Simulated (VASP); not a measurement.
Band gaps of BaCd₂P₂ (space group P-3m1) from VASP (PAW), without and with spin-orbit coupling. Semilocal levels are at their own relaxed cell, hybrids and mBJ at PBE's; 0.00 means no gap at that level.  Unless said otherwise, spin-orbit coupling is left out, though it shifts the bands of the heavy elements here.

The cell of the LDA run:

```
CELL_PARAMETERS angstrom
      4.33094     0.00000     0.00000
     -2.16547     3.75070     0.00000
      0.00000     0.00000     7.40623
ATOMIC_POSITIONS crystal
  Ba 0.00000 0.00000 0.00000
  Cd 0.66667 0.33333 0.36925
  Cd 0.33333 0.66667 0.63075
  P  0.66667 0.33333 0.73430
  P  0.33333 0.66667 0.26570
```

```
level  gap without SOC (eV)  gap with SOC (eV)
-----  --------------------  -----------------
LDA                    0.67                  ?
```

**Question.** What belongs in place of the question mark?

**Answer.** 
- LDA, gap with SOC (eV): 0.63

Only levels that ran to the end are used. Left out are those held back, those with too coarse a band path, GW runs whose mesh misses a band edge, hybrids' fits of cells that aren't cubic and levels without matching references; a question may draw on a part of the rest.

The structure comes from a computed database's BaCd2P2 entry (P-3m1); how it stands against other phases isn't given here. It was relaxed first, which changed the volume by -7 %. Symmetry was kept, so distortions that lower it aren't found.
